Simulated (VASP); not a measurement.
# CaRu (P2/c) in VASP: single point with PBE

Aim: the single point of CaRu with PBE.

Everything below comes from runs of VASP 6.6.1. Logs are shortened: lines on timing, memory, paths and dates and some standing lists are left out, and cuts for length are marked.

### 1 The structure

It takes space group P2/c (No. 13, monoclinic). The conventional cell has a = 5.070 Å, b = 6.132 Å, c = 5.330 Å, α = 90.00°, β = 90.33°, γ = 90.00°. Ca (site symmetry 2) has 2 Ca at 3.48 Å and 8 Ru at 3.76 to 3.99 Å as nearest neighbours. Around Ru (site symmetry 2) lie 2 Ru at 3.46 Å and 6 Ca at 3.76 to 3.97 Å.

The cell was built by a generator and needn't be a form met in nature.

### 2 Single point, PBE

INCAR

```
PREC = Accurate
ENCUT = 520
EDIFF = 1E-6
ISMEAR = -1
SIGMA = 0.1
LREAL = F
LASPH = T
NELM = 80
ALGO = Fast
ISIF = 2
LWAVE = F
LCHARG = T
GGA = PE
LELF = T
LVHAR = T
NBANDS = 32
```

KPOINTS

```
Automatic mesh
0
Gamma
  7 6 7
```

POSCAR

```
CaRu
1.0
    5.0702560000      0.0000000000      0.0000000000
    0.0000000000      6.1319760000      0.0000000000
    0.0307030000      0.0000000000      5.3301820000
Ca Ru
2 2
Direct
    0.0000000000      0.1820000000      0.2500000000
    0.0000000000      0.8180000000      0.7500000000
    0.5000000000      0.6800000000      0.2500000000
    0.5000000000      0.3200000000      0.7500000000
```

Potentials or basis: VASP PAW PBE potentials, release 64 (Ca_sv, Ru_pv).

Run with:

```console
$ cat potpaw_PBE.64/Ca_sv/POTCAR potpaw_PBE.64/Ru_pv/POTCAR > POTCAR
$ mpirun -np 1 vasp_std > vasp.out
```

OUTCAR:

```text
PREC = Accurate
   ENCUT = 520
   EDIFF = 1E-6
   ISMEAR = -1
   LREAL = F
   LASPH = T
   NELM = 80
   ISIF = 2
   GGA = PE

 ion  position               nearest neighbor table
   1  0.000  0.182  0.250-
   2  0.000  0.818  0.750-
   3  0.500  0.680  0.250-
   4  0.500  0.320  0.750-

  LATTYP: Found a simple monoclinic cell.
 ALAT       =     5.0702560000
 B/A-ratio  =     1.2094016555
 C/A-ratio  =     1.0512823075
 COS(beta)  =    -0.0057601205

  Lattice vectors:

 A1 = (   5.0702560000,   0.0000000000,   0.0000000000)
 A2 = (   0.0000000000,  -6.1319760000,   0.0000000000)
 A3 = (  -0.0307030000,   0.0000000000,  -5.3301820000)

Analysis of symmetry for initial positions (statically):
=====================================================================
 Subroutine PRICEL returns:
 Original cell was already a primitive cell.

 Routine SETGRP: Setting up the symmetry group for a
 simple monoclinic supercell.

 Subroutine GETGRP returns: Found  4 space group operations
 (whereof  2 operations were pure point group operations)
 out of a pool of  4 trial point group operations.

The static configuration has the point symmetry S_2 .
 The point group associated with its full space group is C_2h.

Analysis of symmetry for dynamics (positions and initial velocities):
=====================================================================
 Subroutine PRICEL returns:
 Original cell was already a primitive cell.

 Routine SETGRP: Setting up the symmetry group for a
 simple monoclinic supercell.

 Subroutine GETGRP returns: Found  4 space group operations
 (whereof  2 operations were pure point group operations)
 out of a pool of  4 trial point group operations.

The dynamic configuration has the point symmetry S_2 .
 The point group associated with its full space group is C_2h.

 Subroutine INISYM returns: Found  4 space group operations
 (whereof  2 operations are pure point group operations),
 and found     1 'primitive' translations

----------------------------------------------------------------------------------------

                                     Primitive cell

  volume of cell :     165.7190

  direct lattice vectors                    reciprocal lattice vectors
     5.070256000  0.000000000  0.000000000     0.197228700  0.000000000 -0.001136080
     0.000000000  6.131976000  0.000000000     0.000000000  0.163079568  0.000000000
     0.030703000  0.000000000  5.330182000     0.000000000  0.000000000  0.187610855

  length of vectors
     5.070256000  6.131976000  5.330270427     0.197231972  0.163079568  0.187610855

  position of ions in fractional coordinates (direct lattice)
     0.000000000  0.182000000  0.250000000
     0.000000000  0.818000000  0.750000000
     0.500000000  0.680000000  0.250000000
     0.500000000  0.320000000  0.750000000

  ion indices of the primitive-cell ions
   primitive index   ion index
                 1           1
                 2           2
                 3           3
                 4           4

----------------------------------------------------------------------------------------

 KPOINTS: Automatic mesh

Automatic generation of k-mesh.
 Grid dimensions read from file:
 generate k-points for:    7    6    7

 Generating k-lattice:

  Cartesian coordinates                     Fractional coordinates (reciprocal lattice)
     0.028175529  0.000000000 -0.000162297     0.142857143  0.000000000  0.000000000
     0.000000000  0.027179928  0.000000000     0.000000000  0.166666667  0.000000000
     0.000000000  0.000000000  0.026801551     0.000000000  0.000000000  0.142857143

  Length of vectors
     0.028175996  0.027179928  0.026801551

  Shift w.r.t. Gamma in fractional coordinates (k-lattice)
     0.000000000  0.000000000  0.000000000

 Subroutine IBZKPT returns following result:
 ===========================================

 Found    100 irreducible k-points:

 Following reciprocal coordinates:
            Coordinates               Weight
  0.000000  0.000000  0.000000      1.000000
  0.142857  0.000000  0.000000      2.000000
  0.285714  0.000000  0.000000      2.000000
  0.428571  0.000000  0.000000      2.000000
  0.000000  0.166667  0.000000      2.000000
  0.142857  0.166667  0.000000      4.000000
[... 16 lines left out ...]
 -0.142857  0.000000  0.142857      2.000000
  0.000000  0.166667  0.142857      4.000000
 [... further k-points ...]
   k-points           NKPTS =    100   k-points in BZ     NKDIM =    100   number of bands    NBANDS=     32
   number of dos      NEDOS =    301   number of ions     NIONS =      4
   total plane-waves  NPLWV =  76800
   dimension x,y,z NGX =    40 NGY =   48 NGZ =   40
   dimension x,y,z NGXF=    80 NGYF=   96 NGZF=   80
   ions per type =               2   2
   NGX,Y,Z   is equivalent  to a cutoff of  13.12, 13.01, 12.48 a.u.
   NGXF,Y,Z  is equivalent  to a cutoff of  26.23, 26.03, 24.95 a.u.
 SYSTEM =  unknown system
   PREC   = accura    normal or accurate (medium, high low for compatibility)
   ISTART =      0    job   : 0-new  1-cont  2-samecut
   ICHARG =      2    charge: 1-file 2-atom 10-const
   ISPIN  =      1    spin polarized calculation?
   LNONCOLLINEAR =      F non collinear calculations
   LSORBIT =      F    spin-orbit coupling
   LASPH  =      T    aspherical Exc in radial PAW
   ENCUT  =  520.0 eV  38.22 Ry    6.18 a.u.   9.43 11.40  9.91*2*pi/ulx,y,z
   NELM   =     80;   NELMIN=  2; NELMDL= -5     # of ELM steps
   EDIFF  = 0.1E-05   stopping-criterion for ELM
   LREAL  =      F    real-space projection
   EDIFFG = 0.1E-04   stopping-criterion for IOM
   NSW    =      0    number of steps for IOM
   IBRION =     -1    ionic relax: 0-MD 1-quasi-New 2-CG
   NFREE  =      0    steps in history (QN), initial steepest desc. (CG)
   ISIF   =      2    stress and relaxation
   ISYM   =      2    0-nonsym 1-usesym 2-fastsym
   POTIM  = 0.5000    time-step for ionic-motion
   TEBEG  =    0.0;   TEEND  =   0.0 temperature during run
   PSTRESS=    0.0 pullay stress
   NELECT =      48.0000    total number of electrons
   NUPDOWN=      -1.0000    fix difference up-down
   EMIN   =  10.00;   EMAX   =-10.00  energy-range for DOS
   EFERMI =   0.00;   METHOD = LEGACY
   ISMEAR =    -1;   SIGMA  =   0.10  broadening in eV -4-tet -1-fermi 0-gaus
   EFERMI_NEDOS =   21; number of points for ismear=-14 and -15
   IALGO  =     68    algorithm
   IMIX   =      4    mixing-type and parameters
     AMIX     =   0.40;   BMIX     =  1.00
     AMIX_MAG =   1.60;   BMIX_MAG =  1.00
  volume/ion in A,a.u.               =      41.43       279.58
  Fermi-wavevector in a.u.,A,eV,Ry     =   1.083173  2.046900 15.963219  1.173264
  Thomas-Fermi vector in A             =   2.219232
   LORBIT       =      0    0 simple, 1 ext, 2 COOP (PROOUT), +10 PAW based schemes
   GGA     = PE    functional components
   LHFCALC =     F    Hartree Fock is set to
   AEXX    =    0.0000 exact exchange contribution
   IVDW    =     0    specifies the selected vdW correction
   LEPSILON=     F    determine dielectric tensor
   LRPA    =     F    only Hartree local field effects (RPA)
 non-spin polarized calculation
 RMM-DIIS sequential band-by-band and
  energy-cutoff  :      520.00
  volume of cell :      165.72
 maximum number of plane-waves:      4483
 NGX is ok and might be reduce to    40
   NGX = 19   NGY = 23   NGZ = 19

 number of electron      47.9999999 magnetization

 Free energy of the ion-electron system (eV)
  ---------------------------------------------------
  ext. energy  EPLUGINS =         0.00000000
  ---------------------------------------------------
  free energy    TOTEN  =       -14.39853480 eV

  energy without entropy =      -13.93783940  energy(sigma->0) =      -14.16818710

 E-fermi :   1.3498     XC(G=0):  -7.9458

 val. band max:        1.3460112185   @ k =  -0.4286   0.0000   0.2857
 cond. band min:       1.3499263362   @ k =   0.2857   0.5000   0.2857
 fundamental gap:      0.0039151177
 Fermi energy:         1.3497948421

 k-point     1 :       0.0000    0.0000    0.0000
  band No.  band energies     occupation
      1     -40.7038      2.00000
      2     -40.6837      2.00000
      3     -40.1375      2.00000
      4     -40.1189      2.00000
      5     -40.1000      2.00000
      6     -40.0879      2.00000
[... 24 lines left out ...]
     31       4.1216      0.00000
     32       4.2851      0.00000

 k-point     2 :       0.1429    0.0000    0.0000
  band No.  band energies     occupation
      1     -40.7038      2.00000
      2     -40.6837      2.00000
      3     -40.1375      2.00000
      4     -40.1189      2.00000
      5     -40.1000      2.00000
      6     -40.0879      2.00000
[... 24 lines left out ...]
     31       4.2415      0.00000
     32       4.3193      0.00000

 k-point     3 :       0.2857    0.0000    0.0000
  band No.  band energies     occupation
      1     -40.7038      2.00000
      2     -40.6837      2.00000
      3     -40.1375      2.00000
      4     -40.1189      2.00000
      5     -40.1000      2.00000
      6     -40.0879      2.00000
[... 24 lines left out ...]
     31       4.0473      0.00000
     32       4.3314      0.00000

 k-point     4 :       0.4286    0.0000    0.0000
  band No.  band energies     occupation
      1     -40.7038      2.00000
      2     -40.6837      2.00000
      3     -40.1375      2.00000
      4     -40.1189      2.00000
      5     -40.1000      2.00000
      6     -40.0879      2.00000
[... 24 lines left out ...]
     31       3.5824      0.00000
     32       4.3841      0.00000

 k-point     5 :       0.0000    0.1667    0.0000
  band No.  band energies     occupation
      1     -40.7038      2.00000
      2     -40.6838      2.00000
      3     -40.1375      2.00000
      4     -40.1189      2.00000
      5     -40.0999      2.00000
      6     -40.0879      2.00000
[... 584 lines left out ...]
     31       3.8240      0.00000
     32       4.2906      0.00000

 k-point    22 :      -0.2857    0.0000    0.1429
  band No.  band energies     occupation
      1     -40.7028      2.00000
      2     -40.6847      2.00000
      3     -40.1369      2.00000
      4     -40.1205      2.00000
      5     -40.0987      2.00000
      6     -40.0882      2.00000
[... 24 lines left out ...]
     31       4.0010      0.00000
     32       4.2754      0.00000

 k-point    23 :      -0.1429    0.0000    0.1429
  band No.  band energies     occupation
      1     -40.7028      2.00000
      2     -40.6847      2.00000
      3     -40.1369      2.00000
      4     -40.1205      2.00000
      5     -40.0987      2.00000
      6     -40.0882      2.00000
[... 24 lines left out ...]
     31       4.1415      0.00000
     32       4.1675      0.00000

 k-point    24 :       0.0000    0.1667    0.1429
  band No.  band energies     occupation
      1     -40.7028      2.00000
      2     -40.6848      2.00000
      3     -40.1369      2.00000
      4     -40.1205      2.00000
      5     -40.0987      2.00000
      6     -40.0882      2.00000
[... 24 lines left out ...]
     31       3.7673      0.00000
     32       4.1399      0.00000

 [... further k-points ...]

------------------------ aborting loop because EDIFF is reached ----------------------------------------

  FORCE on cell =-STRESS in cart. coord.  units (eV):
  Direction    XX          YY          ZZ          XY          YZ          ZX
  --------------------------------------------------------------------------------------
  -------------------------------------------------------------------------------------
  Total      -12.0018570    -11.2389397    -10.4790472      0.0000000      0.0000000      0.0142308
  in kB     -116.0343723   -108.6584611   -101.3117942      0.0000000      0.0000000      0.1375836
  external PRESSURE =    -108.6682092 kB  Pullay stress =       0.0000000 kB

 VOLUME and BASIS-vectors are now :
 -----------------------------------------------------------------------------
  energy-cutoff  :      520.00
  volume of cell :      165.72
      direct lattice vectors                 reciprocal lattice vectors
     5.070256000  0.000000000  0.000000000     0.197228700  0.000000000 -0.001136080
     0.000000000  6.131976000  0.000000000     0.000000000  0.163079568  0.000000000
     0.030703000  0.000000000  5.330182000     0.000000000  0.000000000  0.187610855

 POSITION                                       TOTAL-FORCE (eV/Angst)
 -----------------------------------------------------------------------------------
      0.00768      1.11602      1.33255        -0.000000      1.140152     -0.000000
      0.02303      5.01596      3.99764        -0.000000     -1.140152      0.000000
      2.54280      4.16974      1.33255         0.000000     -0.858052      0.000000
      2.55816      1.96223      3.99764         0.000000      0.858052      0.000000
 -----------------------------------------------------------------------------------
    total drift:                               -0.000000      0.000000     -0.000000

  FREE ENERGIE OF THE ION-ELECTRON SYSTEM (eV)
  ---------------------------------------------------
  free  energy   TOTEN  =       -14.3985347973 eV

  energy  without entropy=      -13.9378394013  energy(sigma->0) =      -14.16818710
```

Wall time 7 min (1 thread of AMD EPYC 9R45 (Zen 5), shared host); peak memory 0.55 GiB.

What came out:

```
Free energy            : -14.3985 eV
Pressure               : -10.9 GPa
Largest force          : 1.140 eV/Å
Band gap on the k mesh : none (metal or under the smearing width)
```

Forces in eV/Å, atoms in the order of the input:
```
Ca   0.000  1.140  0.000
Ca   0.000 -1.140  0.000
Ru   0.000 -0.858  0.000
Ru   0.000  0.858  0.000
```

Caveat: forces of over 1 eV/Å show positions far from the minimum, so gaps and moduli don't describe the material at rest.
